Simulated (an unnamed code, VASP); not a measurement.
**TiO2: VASP beside the unnamed code**

One calculation is typed for both programs; each brings its own data sets. How far apart do they land? The cell is taken from a series of runs on this material, whose earlier steps may have relaxed, scaled, displaced or heated it; both programs get it as it stands.

Main program and level: unnamed code; plane waves, with VASP 6.6.1 beside it; PBE.

### Step 1. Set-up

The cell holds 9 atoms: 3 Ti and 6 O. Its edges and angles: a = 4.992 Å, b = 4.992 Å, c = 28.700 Å, α = 90.0°, β = 90.0°, γ = 60.0°. It derives from TiO2. Vacuum lies along c.

### Step 2. VASP: single point, PBE, pair 1

With cell and atoms fixed, the geometry can't cause a difference; cores, projectors, grids and the points listed under the comparison can.

Lines of VASP's logs that name or quote its potential files are left out.

Input file INCAR:

```
SYSTEM = TiO2
PREC = Accurate
ENCUT = 520
EDIFF = 1E-06
NELM = 120
ISMEAR = 0
SIGMA = 0.02
LREAL = .FALSE.
ALGO = Normal
GGA = PE
NBANDS = 45
LASPH = .TRUE.
LORBIT = 11
LWAVE = .FALSE.
LCHARG = .FALSE.
ISIF = 2
LDIPOL = .TRUE.
IDIPOL = 3
DIPOL = 0.5 0.5 0.652
LVHAR = .TRUE.
GGA_COMPAT = .FALSE.
EFERMI = MIDGAP
NELMDL = -8
KPAR = 2
```

Input file POSCAR:

```
TiO2
1.0
   -4.3230077900     -2.4958897113      0.0000000000
   -4.3230077900      2.4958897113      0.0000000000
    0.0000000000      0.0000000000    -28.7000000000
Ti O
3 6
Direct
    0.3333333333      0.0000000000      0.6515679443
    0.0000000000      0.6666666667      0.6627177701
    0.6666666667      0.3333333333      0.6404181185
    0.3558935194      0.6553865736      0.6123154583
    0.9887203162      0.3220529913      0.6123155123
    0.6553869828      0.0225600259      0.6123154043
    0.3107731473      0.6779467597      0.6908204302
    0.0112796838      0.3446136754      0.6908204842
    0.6779463505      0.9774399741      0.6908203762
```

Input file KPOINTS:

```
Automatic mesh
0
Gamma
6 6 1
0 0 0
```

PAW data sets: Ti_sv and O (PBE family, release 64).

Launch:

```console
> mpirun -np 2 vasp_std
```

Numbers of over 12 decimals in the logs are rounded to 6 here.

What it wrote:

```text
[banner, memory and clock lines left out]
running    2 mpi-ranks, on    1 nodes
 distrk:  each k-point on    1 cores,    2 groups
 distr:  one band on    1 cores,    1 groups

 POSCAR found type information on POSCAR TiO
 POSCAR found :  2 types and       9 ions
 LDA part: xc-table for (Slater+PW92), standard interpolation
 POSCAR, INCAR and KPOINTS ok, starting setup
 FFT: planning ... GRIDC
 FFT: planning ... GRID_SOFT
 FFT: planning ... GRID
 WAVECAR not read
 entering main loop
       N       E                     dE             d eps       ncg     rms          rms(c)
DAV:   1     0.847738441945E+03    0.84774E+03   -0.33992E+04   774   0.131E+03
DAV:   2     0.656334298625E+02   -0.78211E+03   -0.76669E+03   881   0.375E+02
DAV:   3    -0.854336453656E+02   -0.15107E+03   -0.14988E+03   805   0.168E+02
DAV:   4    -0.979095663023E+02   -0.12476E+02   -0.12451E+02  1044   0.500E+01
DAV:   5    -0.986200099796E+02   -0.71044E+00   -0.71025E+00   948   0.102E+01
DAV:   6    -0.986410819795E+02   -0.21072E-01   -0.21071E-01  1020   0.198E+00
DAV:   7    -0.986415665639E+02   -0.48458E-03   -0.48458E-03   940   0.282E-01
DAV:   8    -0.986415794888E+02   -0.12925E-04   -0.12925E-04   996   0.500E-02    0.418E+01
DAV:   9    -0.790933985435E+02    0.19548E+02   -0.19169E+02   947   0.102E+02    0.221E+01
DAV:  10    -0.773271436018E+02    0.17663E+01   -0.84278E+01   879   0.596E+01    0.151E+01
DAV:  11    -0.758245565536E+02    0.15026E+01   -0.19120E+01   876   0.361E+01    0.680E+00
DAV:  12    -0.755105015318E+02    0.31406E+00   -0.49333E+00   972   0.145E+01    0.328E+00
DAV:  13    -0.754272696777E+02    0.83232E-01   -0.47147E-01   972   0.739E+00    0.157E+00
DAV:  14    -0.754632284659E+02   -0.35959E-01   -0.33247E-01   996   0.584E+00    0.169E+00
[...]
DAV:  24    -0.754249213567E+02   -0.10081E-03   -0.37354E-05   930   0.343E-02    0.152E-02
DAV:  25    -0.754250229117E+02   -0.10155E-03   -0.22322E-05   843   0.267E-02    0.555E-03
DAV:  26    -0.754250478010E+02   -0.24889E-04   -0.13293E-06   466   0.722E-03    0.662E-03
DAV:  27    -0.754250596221E+02   -0.11821E-04   -0.50898E-07   400   0.637E-03    0.421E-03
DAV:  28    -0.754250756862E+02   -0.16064E-04   -0.96641E-07   456   0.355E-03    0.333E-03
DAV:  29    -0.754250807554E+02   -0.50692E-05   -0.15169E-07   380   0.297E-03    0.216E-03
DAV:  30    -0.754250844339E+02   -0.36785E-05   -0.51102E-07   403   0.325E-03    0.466E-04
DAV:  31    -0.754250850536E+02   -0.61972E-06   -0.10894E-07   360   0.200E-03
   1 F= -.75425085E+02 E0= -.75425085E+02  d E =0.000000E+00
```

OUTCAR, selected parts (step 2):

```text
ion  position               nearest neighbor table
   1  0.333  0.000  0.652-   9 2.01   5 2.01   7 2.01   4 2.01   8 2.01   6 2.01   2 2.90   3 2.90
                             3 2.90   3 2.90   2 2.90   2 2.90
   2  0.000  0.667  0.663-   7 1.77   8 1.77   9 1.77   5 2.27   6 2.27   4 2.27   1 2.90   1 2.90
                             1 2.90
   3  0.667  0.333  0.640-   4 1.77   6 1.77   5 1.77   9 2.27   8 2.27   7 2.27   1 2.90   1 2.90
                             1 2.90
   4  0.356  0.655  0.612-   3 1.77   1 2.01   2 2.27
   5  0.989  0.322  0.612-   3 1.77   1 2.01   2 2.27
   6  0.655  0.023  0.612-   3 1.77   1 2.01   2 2.27
   7  0.311  0.678  0.691-   2 1.77   1 2.01   3 2.27
   8  0.011  0.345  0.691-   2 1.77   1 2.01   3 2.27
   9  0.678  0.977  0.691-   2 1.77   1 2.01   3 2.27

  LATTYP: Found a hexagonal cell.
 ALAT       =     4.9917794225
 C/A-ratio  =     5.7494527644

 Subroutine GETGRP returns: Found  6 space group operations
 (whereof  1 operations were pure point group operations)

The static configuration has the point symmetry C_1 .
 The point group associated with its full space group is D_3 .

 Found      7 irreducible k-points:

   k-points           NKPTS =      7   k-points in BZ     NKDIM =      7   number of bands    NBANDS=     45

   dimension x,y,z NGX =    40 NGY =   40 NGZ =  216
   dimension x,y,z NGXF=    80 NGYF=   80 NGZF=  432

   ENCUT  =  520.0 eV  38.22 Ry    6.18 a.u.   9.28  9.28 53.36*2*pi/ulx,y,z

   NELECT =      72.0000    total number of electrons

 k-points in reciprocal lattice and weights: Automatic mesh
   0.00000000  0.00000000  0.00000000       0.028
   0.16666667 -0.00000000  0.00000000       0.167
   0.33333333 -0.00000000  0.00000000       0.167
   0.50000000 -0.00000000  0.00000000       0.083
   0.33333333  0.16666667  0.00000000       0.167
   0.50000000  0.16666667  0.00000000       0.333
  -0.33333333  0.33333333  0.00000000       0.056

 dipolmoment           0.000000      0.000000     -0.000006 electrons x Angstroem

 average (electrostatic) potential at core
       1 -87.3661       2 -86.3215       3 -86.3215       4 -80.4984       5 -80.4984
       6 -80.4984       7 -80.4984       8 -80.4984       9 -80.4984

 E-fermi :  -5.4416

 k-point     1 :       0.0000    0.0000    0.0000
  band No.  band energies     occupation
    ...
     32      -8.1284      2.00000
     33      -7.9974      2.00000
     34      -7.4775      2.00000
     35      -6.5968      2.00000
     36      -6.5968      2.00000
     37      -4.0096      0.00000
     38      -4.0096      0.00000
     39      -3.5915      0.00000
     40      -2.3642      0.00000
     41      -2.3642      0.00000
    ...

 k-point     2 :       0.1667   -0.0000    0.0000
  band No.  band energies     occupation
    ...
     32      -8.2583      2.00000
     33      -8.0693      2.00000
     34      -7.3214      2.00000
     35      -6.6158      2.00000
     36      -6.5428      2.00000
     37      -4.3420      0.00000
     38      -4.0868      0.00000
     39      -3.3945      0.00000
     40      -2.5890      0.00000
     41      -2.4031      0.00000
    ...

 k-point     3 :       0.3333   -0.0000    0.0000
  band No.  band energies     occupation
    ...
     32      -8.2747      2.00000
     33      -7.8555      2.00000
     34      -7.1084      2.00000
     35      -6.6643      2.00000
     36      -6.4847      2.00000
     37      -4.4952      0.00000
     38      -4.0644      0.00000
     39      -3.6182      0.00000
     40      -2.7639      0.00000
     41      -2.3384      0.00000
    ...

  Total        9.0572720      9.0572720      5.1638117      0.0000000      0.0000000      0.0000000
  in kB       23.4306691     23.4306691     13.3584996      0.0000000      0.0000000      0.0000000
  external PRESSURE =      20.0732792 kB  Pullay stress =       0.0000000 kB

  energy-cutoff  :      520.00
  volume of cell :      619.33
      direct lattice vectors                 reciprocal lattice vectors
    -4.323007790 -2.495889711  0.000000000    -0.115660213 -0.200329365  0.000000000
    -4.323007790  2.495889711  0.000000000    -0.115660213  0.200329365  0.000000000
     0.000000000  0.000000000-28.700000000     0.000000000  0.000000000 -0.034843206

 POSITION                                       TOTAL-FORCE (eV/Angst)
 -----------------------------------------------------------------------------------
     -1.44100     -0.83196    -18.70000        -0.000000      0.000000      0.000000
     -2.88201      1.66393    -19.02000        -0.000000      0.000000      1.536833
     -4.32301     -0.83196    -18.38000        -0.000000      0.000000     -1.536833
     -4.37177      0.74750    -17.57345        -0.364820      1.908350      0.932976
     -5.66648     -1.66393    -17.57346        -1.470270     -1.270119      0.932976
     -2.93077     -1.57947    -17.57345         1.835090     -0.638232      0.932976
     -4.27424      0.91642    -19.82655        -1.835090     -0.638232     -0.932976
     -1.53853      0.83196    -19.82655         1.470270     -1.270119     -0.932976
     -7.15625      0.74750    -19.82654         0.364820      1.908350     -0.932976
 -----------------------------------------------------------------------------------
    total drift:                               -0.000243      0.000142     -0.000147

  FREE ENERGIE OF THE ION-ELECTRON SYSTEM (eV)
  ---------------------------------------------------
  free  energy   TOTEN  =       -75.4250850536 eV

  energy  without entropy=      -75.4250850536  energy(sigma->0) =      -75.42508505

 vacuum level on the upper side and lower side of the slab         1.947         1.947

 total charge
# of ion       s       p       d       tot
------------------------------------------
    1        2.211   6.251   1.810  10.271
    2        2.257   6.303   2.112  10.672
    3        2.257   6.303   2.112  10.672
    4        1.588   3.438   0.000   5.026
    5        1.588   3.438   0.000   5.026
    6        1.588   3.438   0.000   5.026
    7        1.588   3.438   0.000   5.026
    8        1.588   3.438   0.000   5.026
    9        1.588   3.438   0.000   5.026
--------------------------------------------------
tot         16.250  39.486   6.035  61.770

[... 3 further parts left out ...]
```

This run has no spin polarisation, so a moment on Ti, if there is one, isn't seen.

### Step 3. The unnamed code: single point, PBE, pair 1

The unnamed code runs on its default PAW (the set named soft_2) files.

The same cell, functional, mesh and smearing now go to the unnamed code, which takes its cutoff from its data sets.

Input file input.yaml:

```yaml
crystal:
  lattice:
    - [-4.32300779, -2.4958897113, 0.0]
    - [-4.32300779, 2.4958897113, 0.0]
    - [0.0, 0.0, -28.7]
  atoms:
    - { symbol: Ti, position: [0.3333333333, 0.0, 0.6515679443] }
    - { symbol: Ti, position: [0.0, 0.6666666667, 0.6627177701] }
    - { symbol: Ti, position: [0.6666666667, 0.3333333333, 0.6404181185] }
    - { symbol: O, position: [0.3558935194, 0.6553865736, 0.6123154583] }
    - { symbol: O, position: [-0.0112796838, 0.3220529913, 0.6123155123] }
    - { symbol: O, position: [0.6553869828, 1.0225600259, 0.6123154043] }
    - { symbol: O, position: [0.3107731473, 0.6779467597, 0.6908204302] }
    - { symbol: O, position: [0.0112796838, 0.3446136754, 0.6908204842] }
    - { symbol: O, position: [0.6779463505, 0.9774399741, 0.6908203762] }
  periodic: [true, true, false]
kpoints:
  mp_grid: { grid: [6, 6, 1] }
hamiltonian:
  xc: pbe
scf:
  occupations: { method: gaussian, width: 0.02 }
output:
  forces: true
  stress: true
  eigenvalues: true
  write_density: true
  write_potential: true
  elf: true
  volumetric_format: npy
```

Launch:

```console
> dft run input.yaml --threads 8 --pin off --max-ram 14336MiB --backend cpu --events-out ev --progress --plain --runs-dir out
```

What it wrote:

```text
Warning: the atoms were moved onto the symmetric positions of the space group found under crystal.symmetry.tolerance 1.0e-5 (fractional; no operation is sought that the atoms, as they stand in a round, miss by more than twice it, and no atom is moved by as much as it), and the run uses the moved positions. Before a round's move an operation carried an atom to 4.52e-6 Å from where it should land, the largest such dist [...]
Engine: dft, aarch64-unknown-linux-gnu
Pseudopotentials: kind: paw
Pseudopotential: Ti, paw, valence charge 12, recommended cutoff 420 eV (normal), Ti.paw
Pseudopotential: O, paw, valence charge 6, recommended cutoff 420 eV (normal), O.paw
Functional definition: PBE
  parameter kappa = 0.804
  parameter beta = 0.066725
  exchange = pbe_x(kappa = kappa, mu = beta*pi^2/3)
  correlation = pbe_c(beta = beta)
Crystal: 9 atoms, lattice volume = 619.332 Å³
Basis set: ecut = 420 eV, 12149 PW (Γ), exchange–correlation on 72×72×384 points (8 copies of the dense FFT grid, shifted against one another)
Bands: 45, of which v1, the nominal top of the filled ones, is band 36 counted from 1 (35 counted from 0)
Symmetry: 6 space group operations
Space group: P321 (ITA 150), of the structure as read, at distance tolerance 8.5e-5 Å
k-points: 7 of 36 (time reversal used)
Non-local potential: Ti, projectors of the file, l = 0: 3, l = 1: 2, l = 2: 3, l = 3: 1
Non-local potential: O, projectors of the file, l = 0: 2, l = 1: 2, l = 2: 1
PAW form: soft (Blöchl's): semilocal exchange-correlation on the pseudo side does not see the compensation charge
PAW one-centre angular grid: Ti, 590 points (default); XC on 64 Gauss nodes
PAW one-centre angular grid: O, 110 points (default); XC on 64 Gauss nodes
Initial density: superposition of atomic densities (neutral atoms: chi_scale 0, normalization atom), corrected by the library's trained network
Initial wavefunctions: pseudopotential atomic-orbital guess
Functional: x = pbe(κ = 0.804, μ = 0.219515), c = pbe(β = 0.066725)
SCF iter   1: F=—  HF=-10910.947837 eV  |F-HF|=—  |Δ(HF+E_count)|=         —  Δρ=4.18e-3  dr2=7.58e-2  ethr=1.77e-3  ⟨swp⟩=11.0  Hψ=1973  notcnv=0
preconditioner: auto → Resta (q_TF=auto, 1.906 Å⁻¹)  ε∞=2.1  [insulator: Δε(μ)=1.964 eV  Ē_g=9.733 eV  σ=0.020 eV  W_gap=1.00  n_scr=82 (ndim 8)  ℏωp=10.3 eV  f_vac=0.817  D(μ)=0.00/eV (n_scr^D=0)  ε∞_Penn≈2.1  vacuum switching on, ρ_ref=6.9e-3 e/Å³]
SCF iter   2: F=—  HF=-10910.940961 eV  |F-HF|=—  |Δ(HF+E_count)|=   6.88e-3  Δρ=2.68e-3  dr2=4.91e-2  ethr=1.05e-4  ⟨swp⟩=3.7  Hψ=802  notcnv=0  defer=28
SCF iter   3: F=—  HF=-10910.934115 eV  |F-HF|=—  |Δ(HF+E_count)|=   6.85e-3  Δρ=1.56e-3  dr2=1.19e-2  ethr=6.82e-5  ⟨swp⟩=3.1  Hψ=523  notcnv=0  defer=28
SCF iter   4: F=—  HF=-10910.933260 eV  |F-HF|=—  |Δ(HF+E_count)|=   8.56e-4  Δρ=8.76e-4  dr2=6.78e-3  ethr=1.65e-5  ⟨swp⟩=2.9  Hψ=606  notcnv=0  defer=28
SCF iter   5: F=—  HF=-10910.932201 eV  |F-HF|=—  |Δ(HF+E_count)|=   1.06e-3  Δρ=2.36e-4  dr2=3.91e-4  ethr=9.42e-6  ⟨swp⟩=3.0  Hψ=564  notcnv=0  defer=28
SCF iter   6: F=—  HF=-10910.932215 eV  |F-HF|=—  |Δ(HF+E_count)|=   1.35e-5  Δρ=9.97e-5  dr2=4.98e-5  ethr=5.43e-7  ⟨swp⟩=2.9  Hψ=669  notcnv=0  defer=28
SCF iter   7: F=—  HF=-10910.932285 eV  |F-HF|=—  |Δ(HF+E_count)|=   7.00e-5  Δρ=3.51e-5  dr2=4.30e-6  ethr=6.91e-8  ⟨swp⟩=3.6  Hψ=685  notcnv=0  defer=28
SCF iter   8: F=—  HF=-10910.932285 eV  |F-HF|=—  |Δ(HF+E_count)|=   8.27e-8  Δρ=1.46e-5  dr2=9.08e-7  ethr=5.97e-9  ⟨swp⟩=2.0  Hψ=547  notcnv=0  defer=28
SCF iter   9: F=-10910.932285 eV  HF=-10910.932285 eV  |F-HF|=4.84e-8  |Δ(HF+E_count)|=   5.28e-8  Δρ=3.42e-6  dr2=6.29e-8  ethr=1.39e-10  ⟨swp⟩=24.3  Hψ=3836  notcnv=0
SCF 1 converged in 9 iterations: F = -10910.932285 eV  dr2 = 6.29e-8
  greatest PAW one-centre occupation: 0.999 electrons in one spin orbital (limit 2), on the Ti atom at site 0 (counted from 0), in its partial waves of l = 0
WARN: The output density's exchange-correlation potential varies sharply where the density is thin. Do not read a vacuum level from v_tot or v_xc, or from such a field of the output density. On a cell that repeats whose density bears no net charge and no dipole along the vacuum's axis use v_es (v_loc + v_h of the components); under efield.dipole_correction with no amplitude use v_es + v_field, which holds any externa [...]
SCF converged after 9 iterations
Free energy (F): -10910.932285 eV
Harris-Foulkes:  -10910.932285 eV  (|F-HF|=4.84e-8)
Internal energy: -10910.932285 eV  (E = F + TS)
E sigma→0 (E₀):  -10910.932285 eV
Fermi energy:    -7.366707 eV
--- Per-component energies (eV) ---
  E_band       = -1814.478889
  E_kinetic    = 1877.423175
  E_local      = -137241.734606  (includes V_loc(G=0)·N_el)
  E_nonlocal   = 301.858556
  E_hartree    = 67451.877351
  E_xc         = -739.004638
  E_vxc        = -935.775713  (∫ρ·V_xc dr)
  E_paw        = -4086.630120  (= ΣΔE_a)
  E_vpaw       = -720.025914  (= ΣTr[D̂ρ^β])
  E_aug_tail   = 0.014961  (compensation charges beyond the density's cutoff)
  E_ewald      = 61525.263036
  E_smearing   = -0.000000  (= −TS)
  E_closure    = 0.000000  (closes the sum)
  Σ components = -10910.932285   (vs F -10910.932285, Δ=0.00e0)
--- Forces (eV/Å), atoms counted from 1 ---
  atom   1  Ti    -0.00000000     0.00000000     0.00000000
  atom   2  Ti     0.00000000     0.00000000     1.41226939
  atom   3  Ti     0.00000000     0.00000000    -1.41226939
  atom   4  O     -0.38304875     1.83633225     0.85587031
  atom   5  O     -1.39878600    -1.24989607     0.85587031
  atom   6  O      1.78183475    -0.58643618     0.85587031
  atom   7  O     -1.78183475    -0.58643618    -0.85587031
  atom   8  O      1.39878600    -1.24989607    -0.85587031
  atom   9  O      0.38304875     1.83633225    -0.85587031
  max |Σ_I F_I| component: 4.44e-16 eV/Å
--- 2D stress c σ (N/m, compression-positive) ---
        6.276104       0.000000       0.000000
        0.000000       6.276104       0.000000
        0.000000       0.000000       0.000000
  P = ½ c Tr σ = 6.2761 N/m
--- Band table (eV; the first three rows and the last of 7) ---
  k-point 0: bands = [... 32 lower, -9.9211, -9.4058, -8.5354, -8.5354, -5.9247, -5.9247, -5.5016, -4.2692, ... 5 higher]
  k-point 1: bands = [... 32 lower, -9.9943, -9.2494, -8.5538, -8.4803, -6.2563, -6.0006, -5.3059, -4.4957, ... 5 higher]
  k-point 2: bands = [... 32 lower, -9.7844, -9.0389, -8.6009, -8.4205, -6.4100, -5.9766, -5.5312, -4.6695, ... 5 higher]
  k-point 6: bands = [... 32 lower, -10.1069, -8.8629, -8.8629, -8.3231, -6.2571, -5.8189, -5.8189, -4.4063, ... 5 higher]
```

Run time: 4.5 s. Hardware: 8 threads of Arm Neoverse V1, shared host; peak memory 1.2 GiB.

### Step 4. Side by side

Known differences besides the potentials themselves: the unnamed code cuts the interaction across the vacuum, VASP repeats the sheet with a dipole correction (LDIPOL); the cutoff is 420 eV in the unnamed code and 520 eV in VASP. Total energies have different zeros and are not compared.

The two programs side by side:

```
              quantity  unnamed  VASP  difference
gap on the k mesh (eV)   1.913  1.893      +0.020
```

Forces (eV/Å; atoms numbered as in POSCAR):

```
atom         unnamed x, y, z            VASP x, y, z
 Ti1     0.000, 0.000, 0.000     0.000, 0.000, 0.000
 Ti2     0.000, 0.000, 1.412     0.000, 0.000, 1.537
 Ti3    0.000, 0.000, -1.412    0.000, 0.000, -1.537
  O4    -0.383, 1.836, 0.856    -0.365, 1.908, 0.933
  O5   -1.399, -1.250, 0.856   -1.470, -1.270, 0.933
  O6    1.782, -0.586, 0.856    1.835, -0.638, 0.933
  O7  -1.782, -0.586, -0.856  -1.835, -0.638, -0.933
  O8   1.399, -1.250, -0.856   1.470, -1.270, -0.933
  O9    0.383, 1.836, -0.856    0.365, 1.908, -0.933
```

The forces differ by 61 meV/Å r.m.s., which is 5.5 % of the r.m.s. force of 1.099 eV/Å (both taken over all components). A gap on the mesh is an upper bound, since the band edges may lie between its points. Where the cell holds vacuum, a pressure given here is an average over it and none of the material.

[end of part 1 of 2]

[Lines on the potential files, build, host, timing and source positions are cut from VASP's logs without a mark.]

[Logs are printed without paths, hosts, clocks, repeated set-up lines and the standing remarks that a program may print on its own settings, such as how far it seeks lower states.]

[Hosts, paths, dates, database ids (printed as entryN), source tags and the programs' standing remarks are cut or masked in the printed files.]

[VASP runs that did not converge can be left out without a line of their own.]
